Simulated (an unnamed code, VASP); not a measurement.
**Cross-check of GeSe (honeycomb GeSe 3 layers, AB) between VASP and the unnamed code**

One calculation is typed for both programs; each brings its own data sets. How far apart do they land? Of the first pair: The structure shown is the start of the unnamed-code relaxation below; VASP solves that cell, so the two are compared at the walk's first step.

Program: the unnamed code. Level of theory: plane waves, with VASP 6.6.1 beside it; PBE with D3(BJ). Results are calculated unless marked as measured.

## Step 1: The starting structure

The cell holds 6 atoms: 3 Se and 3 Ge. Cell: a = 3.670 Å, b = 3.670 Å, c = 44.700 Å, α = 90.0°, β = 90.0°, γ = 120.0°. Vacuum lies along c. The height across the vacuum is the one that the program set for its solve, not the one typed.

## Step 2: unnamed code: relaxation, PBE with D3(BJ)

The unnamed code runs on its default PAW (the set named soft_2) files.

The two programs are compared at the cell with which this relaxation starts, whose forces are those of its first step.

The input, input.yaml:

```yaml
crystal:
  lattice:
    - [3.67, 0.0, 0.0]
    - [-1.835, 3.1783132319, 0.0]
    - [0.0, 0.0, 28.45]
  atoms:
    - { symbol: Se, position: [0.6666666667, 0.3333333333, 0.316344464] }
    - { symbol: Ge, position: [0.3333333333, 0.6666666667, 0.3673110721] }
    - { symbol: Se, position: [0.0, 0.0, 0.474516696] }
    - { symbol: Ge, position: [0.6666666667, 0.3333333333, 0.525483304] }
    - { symbol: Se, position: [0.6666666667, 0.3333333333, 0.6326889279] }
    - { symbol: Ge, position: [0.3333333333, 0.6666666667, 0.683655536] }
  periodic: [true, true, false]
kpoints:
  mp_grid: { grid: [12, 12, 1] }
hamiltonian:
  xc: pbe
  dispersion: d3bj
scf:
  occupations: { method: fermi_dirac, width: 0.05 }
  convergence: { dr2_threshold: 1.0e-09 }
relax:
  f_tol: 0.004
  max_steps: 90
  cell: {}
output:
  write_potential: true
  write_density: true
  volumetric_format: npy
```

On the command line:

```console
$ dft run input.yaml --threads 4 --pin off --max-ram 6144MiB --backend cpu --events-out ev --progress --plain --runs-dir out
```

Numbers of over 12 decimals in the logs are rounded to 6 here.

Log:

```text
Warning: crystal.periodic: the lattice vector that does not repeat stood 0.000° off the slab's normal, 28.450 Å along it as the deck builds it. The run solves the slab on a vector along the normal, 44.700 Å long, with every atom where it was (on the deck's vector they left 18.00 Å outside them, and the widest stretch free of ions among them is 3.05 Å). A fractional position that the run reports is one of the run's ce [...]
Warning: relax.cell: scf.convergence.dr2_threshold = 1e-9 eV is looser than the 1.43471165307e-10 eV advised for a relaxation that steers and ends on the stress (1e-10 eV for each atom of the cell: 6, times the square of relax.cell.stress_2d_tol = 0.05 N/m over 20.4 Å (the atoms' height at the walk's start and 5 Å past either face), 2.445e-2 GPa, over a crystal's default 0.05). What an SCF threshold leaves in a stress goes as its square root, and in the free energy as the threshold itself, and one threshold admits the most on a small cell: [figures from the program's tests cut] Set scf.convergence.dr2_threshold to 1.43471165307e-10 eV or tighter. [rest of the remark cut]
crystal.periodic: the lattice vector that does not repeat stood 0.000° off the slab's normal, 28.450 Å along it as the deck builds it. The run solves the slab on a vector along the normal, 44.700 Å long, with every atom where it was (on the deck's vector they left 18.00 Å outside them, and the widest stretch free of ions among them is 3.05 Å). A fractional position that the run reports is one of the run's cell, which [...]
Engine: dft, aarch64-unknown-linux-gnu
Pseudopotentials: kind: paw
Pseudopotential: Se, paw, valence charge 16, recommended cutoff 420 eV (normal), Se.paw
Pseudopotential: Ge, paw, valence charge 14, recommended cutoff 420 eV (normal), Ge.paw
Functional definition: PBE
  parameter kappa = 0.804
  parameter beta = 0.066725
  exchange = pbe_x(kappa = kappa, mu = beta*pi^2/3)
  correlation = pbe_c(beta = beta)
Crystal: 6 atoms, lattice volume = 521.399 Å³
[...]
SCF iter   1: F=—  HF=-29294.819668 eV  |F-HF|=—  |Δ(HF+E_count)|=         —  Δρ=1.76e-6  dr2=9.21e-9  ethr=3.56e-7  ⟨swp⟩=5.1  Hψ=8091  notcnv=0
eigensolver tolerance schedule: the retry pair's looser diagonalisation over-reported the residual by 34841.13 of it (diagonalisation noise at an unbounded share of the residual, at the tolerance the schedule requests for it); recorded, not acted on — ethr = c·dr2/N_el stays at c = 1.0e-1
preconditioner: auto → LDOS  [insulator: Δε(μ)=0.452 eV  Ē_g=8.901 eV  σ=0.050 eV  W_gap=0.98  n_scr=70 (ndim 8)  ℏωp=8.9 eV  f_vac=0.678  D(μ)=0.06/eV (n_scr^D=2)  ε∞_Penn≈2.0  β→1.0]
SCF iter   2: F=—  HF=-29294.819664 eV  |F-HF|=—  |Δ(HF+E_count)|=   4.81e-6  Δρ=1.57e-6  dr2=3.11e-8  ethr=1.02e-11  ⟨swp⟩=5.8  Hψ=3631  notcnv=0
SCF iter   3: F=—  HF=-29294.819664 eV  |F-HF|=—  |Δ(HF+E_count)|=   8.04e-9  Δρ=6.14e-7  dr2=1.57e-8  ethr=1.02e-11  ⟨swp⟩=2.7  Hψ=1942  notcnv=0
SCF iter   4: F=—  HF=-29294.819664 eV  |F-HF|=—  |Δ(HF+E_count)|=  5.75e-10  Δρ=3.02e-7  dr2=2.50e-9  ethr=1.02e-11  ⟨swp⟩=2.8  Hψ=1312  notcnv=0
SCF iter   5: F=-29294.819664 eV  HF=-29294.819664 eV  |F-HF|=5.53e-10  |Δ(HF+E_count)|=  4.29e-10  Δρ=1.21e-7  dr2=1.80e-10  ethr=1.11e-12  ⟨swp⟩=11.7  Hψ=7149  notcnv=0
SCF 10 converged in 5 iterations: F = -29294.819664 eV  dr2 = 1.80e-10
relax step  10: F+E_penalty+E_count = -29294.81966361 eV  Δ(F+E_penalty+E_count) = +6.183e-5 eV  max|allowed force component| = 2.124e-3 eV/Å  Δτ_max = 0.0000 Å  P = -0.000 N/m  Ω = 519.413 Å³  fix = [c, alpha, beta]  reactions: c -0.000 N/m  stress off target by 4.81e-4 N/m on what of the cell is left free  SCF on the basis re-selected at this cell (its energy is not comparable with the rows above)  (5 SCF iters)
basis re-selected at this cell: Δ(F+E_penalty+E_count) = +6.183e-5 eV, ΔP = +0.000 N/m vs the last step (what re-selecting the basis moved, of the pressure what is left beyond the Pulay correction that the steps carried, after the strain that the cell walked since its last selection, with what the two solves' SCF thresholds leave and, on support functions, any second-order correction that the steps lacked; it is no m [...]
WARN: The output density's exchange-correlation potential varies sharply where the density is thin. Do not read a vacuum level from v_tot or v_xc, or from such a field of the output density. On a cell that repeats whose density bears no net charge and no dipole along the vacuum's axis use v_es (v_loc + v_h of the components); under efield.dipole_correction with no amplitude use v_es + v_field, which holds any externa [...]
SCF converged after 5 iterations
Free energy (F): -29294.819664 eV
Harris-Foulkes:  -29294.819664 eV  (|F-HF|=5.53e-10)
Internal energy: -29294.818813 eV  (E = F + TS)
E sigma→0 (E₀):  -29294.819238 eV
Entropy (-TS):   -0.000851 eV (-0.142 meV/atom)
Fermi energy:    -4.331660 eV
--- Per-component energies (eV) ---
  E_band       = -2779.659876
  E_kinetic    = 682.627557
  E_local      = -434598.123647  (includes V_loc(G=0)·N_el)
  E_nonlocal   = -542.423107
  E_hartree    = 216210.711467
  E_xc         = -537.295037
  E_vxc        = -484.746022  (∫ρ·V_xc dr)
  E_paw        = -11780.631354  (= ΣΔE_a)
  E_vpaw       = -258.415285  (= ΣTr[D̂ρ^β])
  E_aug_tail   = -0.000865  (compensation charges beyond the density's cutoff)
  E_ewald      = 201271.906721
  E_disp       = -1.590548  (pairwise vdW)
  E_smearing   = -0.000851  (= −TS)
  E_closure    = 0.000000  (closes the sum)
  Σ components = -29294.819664   (vs F -29294.819664, Δ=0.00e0)
--- Forces (eV/Å), atoms counted from 1 ---
  atom   1  Se    -0.00000000    -0.00000000    -0.00171523
  atom   2  Ge     0.00000000    -0.00000000     0.00212367
  atom   3  Se     0.00000000    -0.00000000     0.00007295
  atom   4  Ge     0.00000000    -0.00000000    -0.00082870
  atom   5  Se     0.00000000    -0.00000000    -0.00062419
  atom   6  Ge    -0.00000000    -0.00000000     0.00097184
  max |Σ_I F_I| component: 3.41e-7 eV/Å
--- 2D stress c σ (N/m, compression-positive) ---
       -0.000481      -0.000000       0.000000
       -0.000000      -0.000481      -0.000000
        0.000000      -0.000000      -0.000000
  P = ½ c Tr σ = -0.0005 N/m
--- Band table (eV; the first three rows and the last of 19) ---
  k-point 0: bands = ["-53.0579", "-53.0579", "-53.0390", "-53.0390", "-53.0314", "-52.6970", "-52.6970", "-52.6812", "-52.6812", "-52.6750", "-52.0684", "-52.0684", "-52.0449", "-52.0449", "-52.0358", "-29.9122", "-29.9122", "-29.8606", "-29.8606", "-29.8469", "-29.4906", "-29.4906", "-29.4432", "-29.4432", "-29.4310", "-28.9398", "-28.9398", "-28.8922", "-28.8922", "-28.8800", "-19.6473", "-19.3178", "-18.6812", "-12.7915", "-12.4977", "-11.4350", "-7.0668", "-6.3988", "-6.3988", "-6.2389", "-6.0528", "-6.0528", "-5.4456", "-5.4456", "-4.7122", "-3.8114", "-3.1721", "-2.1143", "-1.7032", "-1.7032", "-1.3793", "-1.3793", "-1.0089", "-0.7251"]
  k-point 1: bands = ["-53.0579", "-53.0578", "-53.0391", "-53.0390", "-53.0314", "-52.6970", "-52.6969", "-52.6812", "-52.6812", "-52.6749", "-52.0684", "-52.0683", "-52.0449", "-52.0449", "-52.0358", "-29.9124", "-29.9112", "-29.8612", "-29.8607", "-29.8463", "-29.4909", "-29.4897", "-29.4439", "-29.4433", "-29.4304", "-28.9401", "-28.9389", "-28.8929", "-28.8924", "-28.8795", "-19.5766", "-19.2467", "-18.6102", "-12.7585", "-12.4666", "-11.4374", "-7.2230", "-6.9225", "-6.6911", "-6.5320", "-6.1883", "-6.1309", "-5.9902", "-5.5781", "-4.5673", "-3.3707", "-2.8001", "-1.9674", "-1.8672", "-1.5835", "-1.3940", "-1.2580", "-0.9263", "-0.8879"]
  k-point 2: bands = ["-53.0579", "-53.0576", "-53.0391", "-53.0391", "-53.0313", "-52.6969", "-52.6967", "-52.6813", "-52.6812", "-52.6748", "-52.0684", "-52.0682", "-52.0450", "-52.0449", "-52.0357", "-29.9133", "-29.9087", "-29.8631", "-29.8610", "-29.8448", "-29.4918", "-29.4871", "-29.4457", "-29.4437", "-29.4289", "-28.9410", "-28.9363", "-28.8947", "-28.8927", "-28.8780", "-19.3713", "-19.0402", "-18.4043", "-12.6947", "-12.4016", "-11.4864", "-8.1674", "-7.8666", "-7.1704", "-6.8537", "-6.7558", "-6.5146", "-5.9242", "-5.8988", "-4.6749", "-3.3385", "-2.8546", "-2.1053", "-1.7251", "-1.3501", "-1.1729", "-1.0320", "-0.5763", "-0.5245"]
  k-point 18: bands = ["-53.0573", "-53.0572", "-53.0393", "-53.0393", "-53.0308", "-52.6964", "-52.6963", "-52.6814", "-52.6814", "-52.6744", "-52.0679", "-52.0677", "-52.0452", "-52.0452", "-52.0352", "-29.9110", "-29.9033", "-29.8677", "-29.8658", "-29.8381", "-29.4899", "-29.4817", "-29.4501", "-29.4485", "-29.4221", "-28.9391", "-28.9309", "-28.8992", "-28.8976", "-28.8712", "-17.9728", "-17.6299", "-16.9971", "-13.4927", "-13.1197", "-12.5947", "-9.9573", "-9.6492", "-9.1148", "-8.4825", "-8.0644", "-7.4956", "-7.2469", "-6.7513", "-6.3837", "-3.8149", "-3.3328", "-2.8659", "-1.9635", "-1.1728", "-1.0424", "-0.9929", "0.0806", "0.2533"]
  the weakly bound empty levels are not read free of the cell's end (no_gap_told)
--- Relaxed structure (9 steps of the walk, 9 accepted, 1 SCFs on fresh bases) ---
  F+E_penalty+E_count = -29294.81966361 eV   max|allowed force component| = 2.124e-3 eV/Å   (the final SCF, on the basis selected at the relaxed cell)
  cell:  # Å, volume = 519.4132 Å³
    - [3.663004, -2.58893919005926e-19, 0]
    - [-1.831502, 3.172255, 0]
    - [0, 0, 44.6999999968]
  atoms:
    - { symbol: Se, position: [0.666667, 0.333333, 0.200139] }
    - { symbol: Ge, position: [0.333333, 0.666667, 0.232191] }
    - { symbol: Se, position: [-6.180269143625128e-18, 4.3175339846713375e-17, 0.295622] }
    - { symbol: Ge, position: [0.666667, 0.333333, 0.327877] }
    - { symbol: Se, position: [0.666667, 0.333333, 0.410601] }
    - { symbol: Ge, position: [0.333333, 0.666667, 0.442966] }
```

Wall time 2.5 min (4 threads of Arm Neoverse V1, shared host).

In the SCF lines HF is the Harris–Foulkes energy and dr2 the Hartree energy of the density residual, in eV; the loop may stop once dr2 is under the threshold and the program's other checks hold. Hψ counts applications of the Hamiltonian.

## Step 3: VASP: single point, PBE with D3(BJ), start cell, pair 1

The same cell, functional, mesh and smearing now go to VASP, with its own data sets.

Lines of VASP's logs that name or quote its potential files are left out.

The input, INCAR:

```
SYSTEM = GeSe
PREC = Accurate
ENCUT = 410
EDIFF = 1E-06
NELM = 120
ISMEAR = -1
SIGMA = 0.05
LREAL = .FALSE.
ALGO = Normal
GGA = PE
IVDW = 12
NBANDS = 37
LORBIT = 11
LWAVE = .FALSE.
LCHARG = .FALSE.
ISIF = 2
LDIPOL = .TRUE.
IDIPOL = 3
DIPOL = 0.5 0.5 0.318
LVHAR = .TRUE.
LASPH = .TRUE.
GGA_COMPAT = .FALSE.
EFERMI = MIDGAP
NELMDL = -8
KPAR = 2
```

The input, POSCAR:

```
GeSe
1.0
    3.6700000000      0.0000000000      0.0000000000
   -1.8350000000      3.1783130000      0.0000000000
    0.0000000000      0.0000000000     44.7000000000
Se Ge
3 3
Direct
    0.6666667191      0.3333334382      0.2013422819
    0.0000000000      0.0000000000      0.3020134228
    0.6666667191      0.3333334382      0.4026845638
    0.3333332809      0.6666665618      0.2337807606
    0.6666667191      0.3333334382      0.3344519016
    0.3333332809      0.6666665618      0.4351230425
```

The input, KPOINTS:

```
Automatic mesh
0
Gamma
12 12 1
0 0 0
```

The projector-augmented-wave data sets are Se and Ge_d (PBE family, release 64).

On the command line:

```console
$ mpirun -np 2 vasp_std
```

Log:

```text
[banner, memory and clock lines left out]
running    2 mpi-ranks, on    1 nodes
 distrk:  each k-point on    1 cores,    2 groups
 distr:  one band on    1 cores,    1 groups

 POSCAR found type information on POSCAR SeGe
 POSCAR found :  2 types and       6 ions
 LDA part: xc-table for (Slater+PW92), standard interpolation
 POSCAR, INCAR and KPOINTS ok, starting setup
 FFT: planning ... GRIDC
 FFT: planning ... GRID_SOFT
 FFT: planning ... GRID
 WAVECAR not read
 entering main loop
       N       E                     dE             d eps       ncg     rms          rms(c)
DAV:   1     0.474607065176E+03    0.47461E+03   -0.25011E+04  1720   0.159E+03
DAV:   2     0.505633530954E+02   -0.42404E+03   -0.41503E+03  1767   0.356E+02
DAV:   3    -0.214425796913E+02   -0.72006E+02   -0.70742E+02  2032   0.154E+02
DAV:   4    -0.251180319527E+02   -0.36755E+01   -0.36296E+01  1614   0.397E+01
DAV:   5    -0.252625663529E+02   -0.14453E+00   -0.14430E+00  2088   0.750E+00
DAV:   6    -0.252648979081E+02   -0.23316E-02   -0.23309E-02  1939   0.872E-01
DAV:   7    -0.252649965576E+02   -0.98650E-04   -0.98633E-04  2213   0.154E-01
DAV:   8    -0.252649999354E+02   -0.33777E-05   -0.33772E-05  2003   0.257E-02    0.618E+00
DAV:   9    -0.249568716894E+02    0.30813E+00   -0.16415E+00  2164   0.904E+00    0.418E+00
DAV:  10    -0.250985935186E+02   -0.14172E+00   -0.31135E+00  2100   0.616E+00    0.142E+00
DAV:  11    -0.249035000816E+02    0.19509E+00   -0.77334E-01  1851   0.418E+00    0.321E-01
DAV:  12    -0.249015792330E+02    0.19208E-02   -0.17517E-01  1740   0.177E+00    0.313E-01
DAV:  13    -0.249008568563E+02    0.72238E-03   -0.42171E-02  1609   0.849E-01    0.132E-01
DAV:  14    -0.249011435201E+02   -0.28666E-03   -0.34504E-03  1788   0.263E-01    0.978E-02
[...]
DAV:  21    -0.249013278622E+02   -0.53147E-04   -0.58466E-06  1207   0.805E-03    0.348E-03
DAV:  22    -0.249013590138E+02   -0.31152E-04   -0.29742E-06  1188   0.480E-03    0.158E-03
DAV:  23    -0.249013776856E+02   -0.18672E-04   -0.74088E-07  1162   0.315E-03    0.118E-03
DAV:  24    -0.249013889065E+02   -0.11221E-04   -0.22631E-07  1073   0.164E-03    0.764E-04
DAV:  25    -0.249013977885E+02   -0.88820E-05   -0.23240E-07  1086   0.112E-03    0.321E-04
DAV:  26    -0.249014026333E+02   -0.48448E-05   -0.72144E-08   993   0.790E-04    0.334E-04
DAV:  27    -0.249014045918E+02   -0.19585E-05   -0.18121E-08   920   0.566E-04    0.107E-04
DAV:  28    -0.249014055545E+02   -0.96269E-06   -0.21676E-08   959   0.441E-04
   1 F= -.26522968E+02 E0= -.26521410E+02  d E =-.311725E-02
```

[end of part 1 of 2]

[Lines on the potential files, build, host, timing and source positions are cut from VASP's logs without a mark.]

[Logs are printed without paths, hosts, clocks, repeated set-up lines and the standing remarks that a program may print on its own settings, such as how far it seeks lower states.]

[Hosts, paths, dates, database ids (printed as entryN), source tags and the programs' standing remarks are cut or masked in the printed files.]

[VASP runs that did not converge can be left out without a line of their own.]
